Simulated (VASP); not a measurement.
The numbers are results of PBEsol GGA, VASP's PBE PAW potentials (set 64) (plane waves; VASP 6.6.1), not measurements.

A VASP calculation is set up with these files.

File POSCAR:
```
ZrSe2
1
    1.8695412825    -3.2381407103     0.0000000000
    1.8695412825     3.2381407103    -0.0000000000
    0.0000000000    -0.0000000000     6.1464844437
Zr Se
1 2
Direct
  1.0000000000   1.0000000000   0.0000000000
  0.3333330000   0.6666670000   0.2576312748
  0.6666670000   0.3333330000   0.7423687252
```

File KPOINTS:
```
Automatic mesh
0
Gamma
8 8 4
0 0 0
```

INCAR:
```
! general
SYSTEM   =  ZrSe2
PREC     =  Accurate
ENCUT    =  400
LREAL    =  .FALSE.   ! projection in real space or not
LASPH    =  .TRUE.

! electronic loop
EDIFF    =  1E-7   ! SCF stop (eV)
NELM     =  100
ALGO     =  Normal   ! blocked Davidson
LMAXMIX  =  4

! smearing
ISMEAR   =  -5   ! tetrahedra, Bloechl

! functional
GGA      =  PS   ! PBEsol

! ions
ISIF     =  2

! output
LWAVE    =  .FALSE.
LCHARG   =  .TRUE.
LORBIT   =  11   ! lm-projected
NEDOS    =  601   ! DOS grid
```

POTCAR, in this order: Zr_sv Se (PBE.64 set). Program: vasp_std.

The resulting files:

File OSZICAR:
```
       N       E                     dE             d eps       ncg     rms          rms(c)
DAV:   1     0.146190863127E+03    0.14619E+03   -0.10407E+04  1120   0.113E+03
DAV:   2    -0.145310000173E+02   -0.16072E+03   -0.15942E+03  1480   0.277E+02
DAV:   3    -0.222007383816E+02   -0.76697E+01   -0.76590E+01  1912   0.573E+01
DAV:   4    -0.223477800980E+02   -0.14704E+00   -0.14700E+00  1504   0.726E+00
DAV:   5    -0.223523146440E+02   -0.45345E-02   -0.45344E-02  1744   0.895E-01    0.146E+01
DAV:   6    -0.208987771284E+02    0.14535E+01   -0.69174E+00  1352   0.140E+01    0.604E+00
DAV:   7    -0.208153645288E+02    0.83413E-01   -0.49158E-01  1344   0.415E+00    0.267E+00
DAV:   8    -0.208087234854E+02    0.66410E-02   -0.94129E-02  1624   0.187E+00    0.520E-01
DAV:   9    -0.208086957527E+02    0.27733E-04   -0.98584E-03  1392   0.785E-01    0.210E-01
DAV:  10    -0.208088047300E+02   -0.10898E-03   -0.82049E-04  1736   0.232E-01    0.785E-02
DAV:  11    -0.208087842818E+02    0.20448E-04   -0.40739E-05  1320   0.469E-02    0.224E-02
DAV:  12    -0.208087894483E+02   -0.51665E-05   -0.22848E-05  1440   0.323E-02    0.669E-03
DAV:  13    -0.208087896228E+02   -0.17454E-06   -0.59790E-07  1496   0.481E-03    0.262E-03
DAV:  14    -0.208087897425E+02   -0.11971E-06   -0.48405E-07  1480   0.467E-03    0.678E-04
DAV:  15    -0.208087897363E+02    0.62391E-08   -0.46317E-08   896   0.136E-03
   1 F= -.20808790E+02 E0= -.20808790E+02  d E =0.000000E+00
```

OUTCAR:
```
------------------------ aborting loop because EDIFF is reached ----------------------------------------
  FORCE on cell =-STRESS in cart. coord.  units (eV):
  Direction    XX          YY          ZZ          XY          YZ          ZX
  --------------------------------------------------------------------------------------
  Total       -0.0826495     -0.0826495     -0.0051991     -0.0000000     -0.0000000      0.0000000
  in kB       -1.7793570     -1.7793572     -0.1119311     -0.0000000     -0.0000000      0.0000000
  external PRESSURE =      -1.2235484 kB  Pullay stress =       0.0000000 kB
  volume of cell :       74.42
      direct lattice vectors                 reciprocal lattice vectors
     1.869541282 -3.238140710  0.000000000     0.267445284 -0.154409596  0.000000000
     1.869541282  3.238140710  0.000000000     0.267445284  0.154409596  0.000000000
     0.000000000  0.000000000  6.146484444     0.000000000  0.000000000  0.162694628
  FREE ENERGIE OF THE ION-ELECTRON SYSTEM (eV)
  ---------------------------------------------------
  free  energy   TOTEN  =       -20.8087897363 eV

  energy  without entropy=      -20.8087897363  energy(sigma->0) =      -20.80878974

 total charge

# of ion       s       p       d       tot
------------------------------------------
    1        2.172   6.008   1.492   9.673
    2        1.465   2.390   0.030   3.885
    3        1.465   2.390   0.030   3.885
--------------------------------------------------
tot          5.102  10.787   1.553  17.442
```
(Selected blocks of OUTCAR.)

Without a dispersion term in the relaxation, distances and binding between the weakly bound layers, chains or molecules are unreliable, and so is what depends on them.

The compound is ZrSe2 in the 1T layered structure. It was relaxed first.
